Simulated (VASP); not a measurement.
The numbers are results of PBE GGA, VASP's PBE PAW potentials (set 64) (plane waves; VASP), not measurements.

VASP input:

### KPOINTS
```
K-points
0
gamma
  4 4 1
```

**POSCAR**
```
ZrS2
12.910
  0.2767538342   0.0000000000   0.0000000000
 -0.1383769171   0.2396758327   0.0000000000
  0.0000000000   0.0000000000   1.0000000000
Zr S
1 2
Direct
  0.0000000000   0.0000000000   0.5000000000
  0.3333330000   0.6666670000   0.6127030000
  0.6666670000   0.3333330000   0.3872970000
```

**INCAR**
```
SYSTEM = ZrS2
PREC = Accurate
ENCUT = 300
EDIFF = 1E-6
NELM = 100
ALGO = Normal
LREAL = .FALSE.
LASPH = .TRUE.
ISMEAR = -1
SIGMA = 0.1
GGA = PE
LMAXMIX = 4
LWAVE = .FALSE.
LCHARG = .FALSE.
ISIF = 2
```

POTCAR, in this order: Zr_sv S (PBE.64 set). Program: vasp_std.

The run wrote:

**OUTCAR**
```
 ion  position               nearest neighbor table
   1  0.000  0.000  0.500-   2 2.52   3 2.52   2 2.52   3 2.52   3 2.52   2 2.52
   2  0.333  0.667  0.613-   1 2.52   1 2.52   1 2.52
   3  0.667  0.333  0.387-   1 2.52   1 2.52   1 2.52
  LATTYP: Found a hexagonal cell.
 ALAT       =     3.5728920000
 C/A-ratio  =     3.6133194062
 Subroutine PRICEL returns:
 Original cell was already a primitive cell.
 Subroutine GETGRP returns: Found 12 space group operations
The static configuration has the point symmetry D_3d.
The dynamic configuration has the point symmetry D_3d.
 Subroutine INISYM returns: Found 12 space group operations
 Subroutine IBZKPT returns following result:
 Found      4 irreducible k-points:

 Following reciprocal coordinates:
            Coordinates               Weight
  0.000000  0.000000  0.000000      1.000000
  0.250000  0.000000  0.000000      6.000000
  0.500000  0.000000  0.000000      3.000000
  0.250000  0.250000  0.000000      6.000000
   k-points           NKPTS =      4   k-points in BZ     NKDIM =      4   number of bands    NBANDS=     16
   number of dos      NEDOS =    301   number of ions     NIONS =      3
   total plane-waves  NPLWV =  32000
   dimension x,y,z NGX =    20 NGY =   20 NGZ =   80
   dimension x,y,z NGXF=    40 NGYF=   40 NGZF=  160
   ions per type =               1   2
   PREC   = accura    normal or accurate (medium, high low for compatibility)
   ISTART =      0    job   : 0-new  1-cont  2-samecut
   ICHARG =      2    charge: 1-file 2-atom 10-const
   ISPIN  =      1    spin polarized calculation?
   LNONCOLLINEAR =      F non collinear calculations
   LSORBIT =      F    spin-orbit coupling
   INIWAV =      1    electr: 0-lowe 1-rand  2-diag
   ENCUT  =  300.0 eV  22.05 Ry    4.70 a.u.   5.05  5.05 18.23*2*pi/ulx,y,z
   NELM   =    100;   NELMIN=  2; NELMDL= -5     # of ELM steps
   EDIFF  = 0.1E-05   stopping-criterion for ELM
   LREAL  =      F    real-space projection
   NLSPLINE    = F    spline interpolate recip. space projectors
...
```

### OSZICAR
```
       N       E                     dE             d eps       ncg     rms          rms(c)
DAV:   1     0.105187770647E+03    0.10519E+03   -0.94943E+03   168   0.824E+02
DAV:   2    -0.128090457955E+02   -0.11800E+03   -0.11624E+03   160   0.225E+02
DAV:   3    -0.230617963428E+02   -0.10253E+02   -0.10099E+02   256   0.536E+01
DAV:   4    -0.232532044391E+02   -0.19141E+00   -0.19138E+00   152   0.763E+00
DAV:   5    -0.232653167635E+02   -0.12112E-01   -0.12112E-01   216   0.132E+00    0.184E+01
DAV:   6    -0.213299513807E+02    0.19354E+01   -0.74239E+00   136   0.159E+01    0.902E+00
DAV:   7    -0.212459659299E+02    0.83985E-01   -0.76105E-01   208   0.509E+00    0.328E+00
DAV:   8    -0.212490564851E+02   -0.30906E-02   -0.70816E-02   168   0.177E+00    0.813E-01
DAV:   9    -0.212464006549E+02    0.26558E-02   -0.73255E-03   184   0.612E-01    0.400E-01
DAV:  10    -0.212451136799E+02    0.12870E-02   -0.24714E-03   176   0.305E-01    0.155E-01
DAV:  11    -0.212450039528E+02    0.10973E-03   -0.19744E-04   176   0.101E-01    0.554E-02
DAV:  12    -0.212447132831E+02    0.29067E-03   -0.68498E-04   176   0.104E-01    0.400E-02
DAV:  13    -0.212449772815E+02   -0.26400E-03   -0.41756E-05   152   0.346E-02    0.222E-02
DAV:  14    -0.212453563340E+02   -0.37905E-03   -0.11642E-04   176   0.426E-02    0.280E-02
DAV:  15    -0.212454834416E+02   -0.12711E-03   -0.75842E-06   184   0.139E-02    0.379E-03
DAV:  16    -0.212455475051E+02   -0.64063E-04   -0.23917E-06   160   0.855E-03    0.112E-02
DAV:  17    -0.212455518861E+02   -0.43810E-05   -0.17677E-07   152   0.237E-03    0.343E-03
DAV:  18    -0.212455551457E+02   -0.32596E-05   -0.17932E-07   136   0.206E-03    0.105E-03
DAV:  19    -0.212455554967E+02   -0.35102E-06   -0.20265E-08   144   0.777E-04
   1 F= -.21245555E+02 E0= -.21243847E+02  d E =-.341725E-02
```

### OUTCAR
```
------------------------ aborting loop because EDIFF is reached ----------------------------------------
  FORCE on cell =-STRESS in cart. coord.  units (eV):
  Direction    XX          YY          ZZ          XY          YZ          ZX
  --------------------------------------------------------------------------------------
  Total        3.2373919      3.2373914      1.3957788      0.0000000      0.0000000     -0.0000000
  in kB       36.3420347     36.3420292     15.6686128      0.0000000      0.0000000     -0.0000000
  external PRESSURE =      29.4508922 kB  Pullay stress =       0.0000000 kB
  volume of cell :      142.72
      direct lattice vectors                 reciprocal lattice vectors
     3.572892000  0.000000000  0.000000000     0.279885314  0.161591874  0.000000000
    -1.786446000  3.094215000  0.000000000     0.000000000  0.323183748  0.000000000
     0.000000000  0.000000000 12.910000000     0.000000000  0.000000000  0.077459334
 POSITION                                       TOTAL-FORCE (eV/Angst)
 -----------------------------------------------------------------------------------
      0.00000      0.00000      6.45500         0.000000      0.000000      0.000000
     -0.00000      2.06281      7.91000         0.000000      0.000000      0.559177
      1.78645      1.03140      5.00000        -0.000000      0.000000     -0.559177
 -----------------------------------------------------------------------------------
    total drift:                                0.000000     -0.000000      0.000000
  FREE ENERGIE OF THE ION-ELECTRON SYSTEM (eV)
  ---------------------------------------------------
  free  energy   TOTEN  =       -21.2455554967 eV

  energy  without entropy=      -21.2421382423  energy(sigma->0) =      -21.24384687
```
(Selected blocks of OUTCAR.)

At this cut-off the stress carries a Pulay error, which pulls relaxed volumes low. The cell holds a wide vacuum, so values per volume refer to the whole cell.

The cell is a sheet with vacuum, built from a generated structure.
